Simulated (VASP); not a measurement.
# SrBr2 (C2/m) in VASP: notebook

The runs below take SrBr2 through single point, with r2SCAN, PBE.

All numbers are computed with VASP 6.6.1; they aren't measurements. Logs are shortened: lines on timing, memory, paths and dates and some standing lists are left out, and cuts for length are marked.

## 1. The cell of the first run

Symmetry: C2/m, No. 12, monoclinic system. Conventional cell: a = 7.867 Å, b = 4.281 Å, c = 6.137 Å, α = 90.00°, β = 90.00°, γ = 90.00°. Sr (site symmetry 2/m) is surrounded by 6 Br at 3.01 to 3.05 Å. Around Br (site symmetry m) lie 3 Sr at 3.01 to 3.05 Å.

The cell was built by a generator and needn't be a form met in nature.

## 2. Single point, r2SCAN (uniaxial_x strain -5.7%)

Contents of POSCAR:

```
SrBr2
1.0
    4.2814581825      0.0000000000      0.0000000000
   -2.1407290912      3.9336426387      0.0000000000
    0.0000000000      0.0000000000      6.1373743433
Sr Br
1 2
Direct
    0.0000000000      0.0000000000      0.0000000000
    0.3278370773      0.6556741546      0.2637275950
    0.6721629227      0.3443258454      0.7362724050
```

Contents of INCAR.step1:

```
PREC = Accurate
ENCUT = 520
ISMEAR = 0
SIGMA = 0.01
LREAL = F
LASPH = T
NELM = 100
NBANDS = 19
GGA = PE
ALGO = Normal
EDIFF = 1E-4
LWAVE = T
LCHARG = F
```

Contents of INCAR.step2:

```
PREC = Accurate
ENCUT = 520
EDIFF = 1E-6
ISMEAR = 0
SIGMA = 0.01
LREAL = F
LASPH = T
NELM = 100
ALGO = Normal
ISIF = 2
LWAVE = F
LCHARG = F
METAGGA = R2SCAN
LMIXTAU = T
NBANDS = 19
ISTART = 1
```

Contents of KPOINTS:

```
Automatic mesh
0
Gamma
  6 6 4
```

Potentials or basis: VASP PAW PBE potentials, release 64 (Sr_sv, Br).

Launch:

```sh
cat potpaw_PBE.64/Sr_sv/POTCAR potpaw_PBE.64/Br/POTCAR > POTCAR
cp INCAR.step1 INCAR
mpirun -np 1 vasp_std > vasp.out
cp INCAR.step2 INCAR
mpirun -np 1 vasp_std > vasp.out
```

OUTCAR:

```text
PREC = Accurate
   ENCUT = 520
   EDIFF = 1E-6
   ISMEAR = 0
   LREAL = F
   LASPH = T
   NELM = 100
   ISIF = 2
   METAGGA = R2SCAN
   ISTART = 1

 ion  position               nearest neighbor table
   1  0.000  0.000  0.000-   2 3.01   3 3.01   3 3.01   2 3.01   3 3.05   2 3.05
   2  0.328  0.656  0.264-   1 3.01   1 3.01   1 3.05
   3  0.672  0.344  0.736-   1 3.01   1 3.01   1 3.05

  LATTYP: Found a base centered orthorhombic cell.
 ALAT       =     4.2814581825
 B/A-ratio  =     1.8375247269
 C/A-ratio  =     1.4334775868

  Lattice vectors:

 A1 = (   2.1407290912,  -3.9336426387,   0.0000000000)
 A2 = (   2.1407290913,   3.9336426387,   0.0000000000)
 A3 = (   0.0000000000,   0.0000000000,   6.1373743433)

Analysis of symmetry for initial positions (statically):
=====================================================================
 Subroutine PRICEL returns:
 Original cell was already a primitive cell.

 Routine SETGRP: Setting up the symmetry group for a
 base centered orthorhombic supercell.

 Subroutine GETGRP returns: Found  4 space group operations
 (whereof  4 operations were pure point group operations)
 out of a pool of  8 trial point group operations.

The static configuration has the point symmetry C_2h.

Analysis of symmetry for dynamics (positions and initial velocities):
=====================================================================
 Subroutine PRICEL returns:
 Original cell was already a primitive cell.

 Routine SETGRP: Setting up the symmetry group for a
 base centered orthorhombic supercell.

 Subroutine GETGRP returns: Found  4 space group operations
 (whereof  4 operations were pure point group operations)
 out of a pool of  8 trial point group operations.

The dynamic configuration has the point symmetry C_2h.

 Subroutine INISYM returns: Found  4 space group operations
 (whereof  4 operations are pure point group operations),
 and found     1 'primitive' translations

----------------------------------------------------------------------------------------

                                     Primitive cell

  volume of cell :     103.3640

  direct lattice vectors                    reciprocal lattice vectors
     4.281458182  0.000000000  0.000000000     0.233565285  0.127108649  0.000000000
    -2.140729091  3.933642639  0.000000000     0.000000000  0.254217297  0.000000000
     0.000000000  0.000000000  6.137374343     0.000000000  0.000000000  0.162936126

  length of vectors
     4.281458182  4.478422206  6.137374343     0.265912299  0.254217297  0.162936126

  position of ions in fractional coordinates (direct lattice)
     0.000000000  0.000000000  0.000000000
     0.327837077  0.655674155  0.263727595
     0.672162923  0.344325845  0.736272405

  ion indices of the primitive-cell ions
   primitive index   ion index
                 1           1
                 2           2
                 3           3

----------------------------------------------------------------------------------------

 KPOINTS: Automatic mesh

Automatic generation of k-mesh.
 Grid dimensions read from file:
 generate k-points for:    6    6    4

 Generating k-lattice:

  Cartesian coordinates                     Fractional coordinates (reciprocal lattice)
     0.038927547  0.021184775  0.000000000     0.166666667 -0.000000000  0.000000000
     0.000000000  0.042369550  0.000000000     0.000000000  0.166666667  0.000000000
     0.000000000  0.000000000  0.040734032     0.000000000  0.000000000  0.250000000

  Length of vectors
     0.044318717  0.042369550  0.040734032

  Shift w.r.t. Gamma in fractional coordinates (k-lattice)
     0.000000000  0.000000000  0.000000000

 Subroutine IBZKPT returns following result:
 ===========================================

 Found     47 irreducible k-points:

 Following reciprocal coordinates:
            Coordinates               Weight
  0.000000  0.000000  0.000000      1.000000
  0.166667  0.000000  0.000000      4.000000
  0.333333  0.000000  0.000000      4.000000
  0.500000  0.000000  0.000000      2.000000
  0.000000  0.166667  0.000000      2.000000
  0.166667  0.166667  0.000000      4.000000
[... 16 lines left out ...]
 -0.166667 -0.166667  0.250000      4.000000
  0.333333  0.166667  0.250000      4.000000
 [... further k-points ...]
   k-points           NKPTS =     47   k-points in BZ     NKDIM =     47   number of bands    NBANDS=     19
   number of dos      NEDOS =    301   number of ions     NIONS =      3
   total plane-waves  NPLWV =  55296
   dimension x,y,z NGX =    32 NGY =   36 NGZ =   48
   dimension x,y,z NGXF=    64 NGYF=   72 NGZF=   96
   ions per type =               1   2
   NGX,Y,Z   is equivalent  to a cutoff of  12.43, 13.36, 13.00 a.u.
   NGXF,Y,Z  is equivalent  to a cutoff of  24.85, 26.73, 26.00 a.u.
 SYSTEM =  unknown system
   PREC   = accura    normal or accurate (medium, high low for compatibility)
   ISTART =      1    job   : 0-new  1-cont  2-samecut
   ICHARG =      0    charge: 1-file 2-atom 10-const
   ISPIN  =      1    spin polarized calculation?
   LNONCOLLINEAR =      F non collinear calculations
   LSORBIT =      F    spin-orbit coupling
   LASPH  =      T    aspherical Exc in radial PAW
   ENCUT  =  520.0 eV  38.22 Ry    6.18 a.u.   7.96  8.33 11.41*2*pi/ulx,y,z
   NELM   =    100;   NELMIN=  2; NELMDL=  0     # of ELM steps
   EDIFF  = 0.1E-05   stopping-criterion for ELM
   LREAL  =      F    real-space projection
   EDIFFG = 0.1E-04   stopping-criterion for IOM
   NSW    =      0    number of steps for IOM
   IBRION =     -1    ionic relax: 0-MD 1-quasi-New 2-CG
   NFREE  =      0    steps in history (QN), initial steepest desc. (CG)
   ISIF   =      2    stress and relaxation
   ISYM   =      2    0-nonsym 1-usesym 2-fastsym
   POTIM  = 0.5000    time-step for ionic-motion
   TEBEG  =    0.0;   TEEND  =   0.0 temperature during run
   PSTRESS=    0.0 pullay stress
   NELECT =      24.0000    total number of electrons
   NUPDOWN=      -1.0000    fix difference up-down
   EMIN   =  10.00;   EMAX   =-10.00  energy-range for DOS
   EFERMI =   0.00;   METHOD = LEGACY
   ISMEAR =     0;   SIGMA  =   0.01  broadening in eV -4-tet -1-fermi 0-gaus
   EFERMI_NEDOS =   21; number of points for ismear=-14 and -15
   IALGO  =     38    algorithm
   IMIX   =      4    mixing-type and parameters
     AMIX     =   0.40;   BMIX     =  1.00
     AMIX_MAG =   1.60;   BMIX_MAG =  1.00
  volume/ion in A,a.u.               =      34.45       232.51
  Fermi-wavevector in a.u.,A,eV,Ry     =   1.006210  1.901462 13.775348  1.012460
  Thomas-Fermi vector in A             =   2.138939
   LORBIT       =      0    0 simple, 1 ext, 2 COOP (PROOUT), +10 PAW based schemes
   METAGGA = R2SCAN    functional components
   LHFCALC =     F    Hartree Fock is set to
   AEXX    =    0.0000 exact exchange contribution
   IVDW    =     0    specifies the selected vdW correction
   LEPSILON=     F    determine dielectric tensor
   LRPA    =     F    only Hartree local field effects (RPA)
 non-spin polarized calculation
 Gauss-broadening in eV      SIGMA  =   0.01
  energy-cutoff  :      520.00
  volume of cell :      103.36
 maximum number of plane-waves:      2803
   NGX = 15   NGY = 17   NGZ = 23

 number of electron      23.9999998 magnetization

 Free energy of the ion-electron system (eV)
  ---------------------------------------------------
  ext. energy  EPLUGINS =         0.00000000
  ---------------------------------------------------
  free energy    TOTEN  =       -48.67988845 eV

  energy without entropy =      -48.67988845  energy(sigma->0) =      -48.67988845

 E-fermi :  -0.6000     XC(G=0):  -8.3639

 val. band max:       -0.7126089440   @ k =   0.0000   0.0000   0.0000
 cond. band min:       4.2663508425   @ k =   0.0000   0.5000   0.0000
 fundamental gap:      4.9789597865
 Fermi energy:        -0.6000474724

 k-point     1 :       0.0000    0.0000    0.0000
  band No.  band energies     occupation
      1     -35.0908      2.00000
      2     -16.7175      2.00000
      3     -16.4636      2.00000
      4     -16.4616      2.00000
      5     -14.3691      2.00000
      6     -13.6770      2.00000
[... 11 lines left out ...]
     18       7.1402      0.00000
     19       7.1805      0.00000

 k-point     2 :       0.1667    0.0000    0.0000
  band No.  band energies     occupation
      1     -35.0884      2.00000
      2     -16.6765      2.00000
      3     -16.5669      2.00000
      4     -16.4723      2.00000
      5     -14.2250      2.00000
      6     -13.7498      2.00000
[... 11 lines left out ...]
     18       7.3343      0.00000
     19       8.0728      0.00000

 k-point     3 :       0.3333    0.0000    0.0000
  band No.  band energies     occupation
      1     -35.0835      2.00000
      2     -16.7575      2.00000
      3     -16.5745      2.00000
      4     -16.4924      2.00000
      5     -14.0321      2.00000
      6     -13.8313      2.00000
[... 11 lines left out ...]
     18       8.2105      0.00000
     19       8.8997      0.00000

 k-point     4 :       0.5000    0.0000    0.0000
  band No.  band energies     occupation
      1     -35.0810      2.00000
      2     -16.8367      2.00000
      3     -16.5275      2.00000
      4     -16.4995      2.00000
      5     -14.0616      2.00000
      6     -13.7577      2.00000
[... 407 lines left out ...]
     18       7.8161      0.00000
     19       8.8238      0.00000

 k-point    23 :      -0.1667   -0.1667    0.2500
  band No.  band energies     occupation
      1     -35.0856      2.00000
      2     -16.6716      2.00000
      3     -16.6282      2.00000
      4     -16.5036      2.00000
      5     -14.0102      2.00000
      6     -13.8758      2.00000
[... 11 lines left out ...]
     18       7.8626      0.00000
     19       8.7662      0.00000

 k-point    24 :       0.3333    0.1667    0.2500
  band No.  band energies     occupation
      1     -35.0816      2.00000
      2     -16.7728      2.00000
      3     -16.5732      2.00000
      4     -16.5288      2.00000
      5     -13.9753      2.00000
      6     -13.8344      2.00000
[... 11 lines left out ...]
     18       8.4177      0.00000
     19       8.9804      0.00000

 [... further k-points ...]

------------------------ aborting loop because EDIFF is reached ----------------------------------------

  FORCE on cell =-STRESS in cart. coord.  units (eV):
  Direction    XX          YY          ZZ          XY          YZ          ZX
  --------------------------------------------------------------------------------------
  -------------------------------------------------------------------------------------
  Total        1.9694877      0.9230647      0.9178590      0.0000000     -0.1812699     -0.0000000
  in kB       30.5277391     14.3078217     14.2271309      0.0000000     -2.8097452     -0.0000000
  external PRESSURE =      19.6875639 kB  Pullay stress =       0.0000000 kB

 VOLUME and BASIS-vectors are now :
 -----------------------------------------------------------------------------
  energy-cutoff  :      520.00
  volume of cell :      103.36
      direct lattice vectors                 reciprocal lattice vectors
     4.281458182  0.000000000  0.000000000     0.233565285  0.127108649  0.000000000
    -2.140729091  3.933642639  0.000000000     0.000000000  0.254217297  0.000000000
     0.000000000  0.000000000  6.137374343     0.000000000  0.000000000  0.162936126

 POSITION                                       TOTAL-FORCE (eV/Angst)
 -----------------------------------------------------------------------------------
      0.00000      0.00000      0.00000        -0.000000      0.000000      0.000000
      0.00000      2.57919      1.61859        -0.000000     -0.001039      0.005898
      2.14073      1.35445      4.51878         0.000000      0.001039     -0.005898
 -----------------------------------------------------------------------------------
    total drift:                               -0.000000      0.000000     -0.000000

  FREE ENERGIE OF THE ION-ELECTRON SYSTEM (eV)
  ---------------------------------------------------
  free  energy   TOTEN  =       -48.6798884539 eV

  energy  without entropy=      -48.6798884539  energy(sigma->0) =      -48.67988845
```

It took 2.3 min on 1 thread of Intel Xeon Platinum 8559C (Emerald Rapids), shared host; peak memory 0.29 GiB.

Results:

* Free energy: -48.6799 eV
* Pressure: 2.0 GPa
* Largest force: 0.006 eV/Å
* Band gap on the k mesh: 4.98 eV, indirect (least direct gap 5.13 eV)

Forces in eV/Å, atoms in the order of the input:
```
Sr   0.000  0.000  0.000
Br   0.000 -0.001  0.006
Br   0.000  0.001 -0.006
```

Caveat: the PAW data sets were made with another functional, which shifts forces and pressure a little. A k mesh can miss the band edges.

## 3. Single point, PBE (uniaxial_x strain -5.7%)

Contents of INCAR:

```
  PREC = Accurate
  ENCUT = 520
  EDIFF = 1E-6
  ISMEAR = -1
  SIGMA = 0.02
  LREAL = False
  LASPH = True
  NELM = 100
  ALGO = Normal
  ISIF = 2
  LWAVE = False
  LCHARG = False
  GGA = PE
  NBANDS = 19
```

KPOINTS is that of step 2.

POSCAR is that of step 2.

Potentials or basis: VASP PAW PBE potentials, release 64 (Sr_sv, Br).

Launch:

```sh
cat potpaw_PBE.64/Sr_sv/POTCAR potpaw_PBE.64/Br/POTCAR > POTCAR
mpirun -np 1 vasp_std > vasp.out
```

OUTCAR:

```text
PREC = Accurate
   ENCUT = 520
   EDIFF = 1E-6
   ISMEAR = -1
   LREAL = False
   LASPH = True
   NELM = 100
   ISIF = 2
   GGA = PE

 ion  position               nearest neighbor table
   1  0.000  0.000  0.000-   2 3.01   3 3.01   3 3.01   2 3.01   3 3.05   2 3.05
   2  0.328  0.656  0.264-   1 3.01   1 3.01   1 3.05
   3  0.672  0.344  0.736-   1 3.01   1 3.01   1 3.05

  LATTYP: Found a base centered orthorhombic cell.
 ALAT       =     4.2814581825
 B/A-ratio  =     1.8375247269
 C/A-ratio  =     1.4334775868

  Lattice vectors:

 A1 = (   2.1407290912,  -3.9336426387,   0.0000000000)
 A2 = (   2.1407290913,   3.9336426387,   0.0000000000)
 A3 = (   0.0000000000,   0.0000000000,   6.1373743433)

Analysis of symmetry for initial positions (statically):
=====================================================================
 Subroutine PRICEL returns:
 Original cell was already a primitive cell.

 Routine SETGRP: Setting up the symmetry group for a
 base centered orthorhombic supercell.

[... 164 lines left out ...]
  free energy    TOTEN  =       -11.17959263 eV

  energy without entropy =      -11.17959263  energy(sigma->0) =      -11.17959263

 E-fermi :   0.0973     XC(G=0):  -7.9416

 val. band max:       -0.3336672174   @ k =   0.0000   0.0000   0.0000
 cond. band min:       4.1273453272   @ k =   0.0000   0.0000   0.0000
 fundamental gap:      4.4610125446
 Fermi energy:         0.0972965537

 k-point     1 :       0.0000    0.0000    0.0000
  band No.  band energies     occupation
      1     -33.6035      2.00000
      2     -15.8456      2.00000
      3     -15.5989      2.00000
      4     -15.5985      2.00000
      5     -13.5310      2.00000
      6     -12.8695      2.00000
[... 505 lines left out ...]
      6     -13.0195      2.00000
[... 11 lines left out ...]
     18       8.1129      0.00000
     19       8.5345      0.00000

 [... further k-points ...]

------------------------ aborting loop because EDIFF is reached ----------------------------------------

  FORCE on cell =-STRESS in cart. coord.  units (eV):
  Direction    XX          YY          ZZ          XY          YZ          ZX
  --------------------------------------------------------------------------------------
  -------------------------------------------------------------------------------------
  Total        2.2896449      1.3094855      1.3132155      0.0000000     -0.1686522     -0.0000000
  in kB       35.4902851     20.2974768     20.3552924      0.0000000     -2.6141669     -0.0000000
  external PRESSURE =      25.3810181 kB  Pullay stress =       0.0000000 kB

 VOLUME and BASIS-vectors are now :
 -----------------------------------------------------------------------------
  energy-cutoff  :      520.00
  volume of cell :      103.36
      direct lattice vectors                 reciprocal lattice vectors
     4.281458182  0.000000000  0.000000000     0.233565285  0.127108649  0.000000000
    -2.140729091  3.933642639  0.000000000     0.000000000  0.254217297  0.000000000
     0.000000000  0.000000000  6.137374343     0.000000000  0.000000000  0.162936126

 POSITION                                       TOTAL-FORCE (eV/Angst)
 -----------------------------------------------------------------------------------
      0.00000      0.00000      0.00000         0.000000      0.000000      0.000000
      0.00000      2.57919      1.61859        -0.000000     -0.002226      0.029480
      2.14073      1.35445      4.51878         0.000000      0.002226     -0.029480
 -----------------------------------------------------------------------------------
    total drift:                               -0.000000      0.000000     -0.000000

  FREE ENERGIE OF THE ION-ELECTRON SYSTEM (eV)
  ---------------------------------------------------
  free  energy   TOTEN  =       -11.1795926260 eV

  energy  without entropy=      -11.1795926260  energy(sigma->0) =      -11.17959263
```

OSZICAR:

```text
N       E                     dE             d eps       ncg     rms          rms(c)
DAV:   1     0.139550597156E+03    0.13955E+03   -0.10822E+04  1786   0.110E+03
DAV:   2    -0.160051654411E+01   -0.14115E+03   -0.13698E+03  2313   0.208E+02
DAV:   3    -0.109510747445E+02   -0.93506E+01   -0.93196E+01  2327   0.533E+01
DAV:   4    -0.113365725309E+02   -0.38550E+00   -0.38484E+00  3095   0.856E+00
DAV:   5    -0.113389600555E+02   -0.23875E-02   -0.23872E-02  2361   0.711E-01    0.173E+01
DAV:   6    -0.111673681055E+02    0.17159E+00   -0.33772E-01  2038   0.294E+00    0.102E+01
DAV:   7    -0.111765842708E+02   -0.92162E-02   -0.36044E-01  2239   0.333E+00    0.982E-01
DAV:   8    -0.111779666245E+02   -0.13824E-02   -0.31647E-02  2077   0.943E-01    0.419E-01
DAV:   9    -0.111786709991E+02   -0.70437E-03   -0.16133E-03  2445   0.240E-01    0.167E-01
DAV:  10    -0.111794528050E+02   -0.78181E-03   -0.61268E-04  1957   0.143E-01    0.342E-02
DAV:  11    -0.111795506940E+02   -0.97889E-04   -0.51290E-05  2402   0.395E-02    0.182E-02
DAV:  12    -0.111795909706E+02   -0.40277E-04   -0.45924E-05  1951   0.371E-02    0.780E-03
DAV:  13    -0.111795923315E+02   -0.13609E-05   -0.19755E-06  2490   0.807E-03    0.326E-03
DAV:  14    -0.111795926260E+02   -0.29448E-06   -0.40129E-07  1605   0.344E-03
   1 F= -.11179593E+02 E0= -.11179593E+02  d E =-.275003E-11
```

It took 35 s on 1 thread of Intel Xeon Platinum 8559C (Emerald Rapids), shared host; peak memory 0.27 GiB.

Results:

* Free energy: -11.1796 eV
* Pressure: 2.5 GPa
* Largest force: 0.030 eV/Å
* Band gap on the k mesh: 4.46 eV, direct

Forces on the atoms (eV/Å):
```
Sr   0.000  0.000  0.000
Br   0.000 -0.002  0.029
Br   0.000  0.002 -0.029
```

Stress tensor (GPa, compression positive):
```
 3.55  0.00  0.00
 0.00  2.03 -0.26
 0.00 -0.26  2.04
```
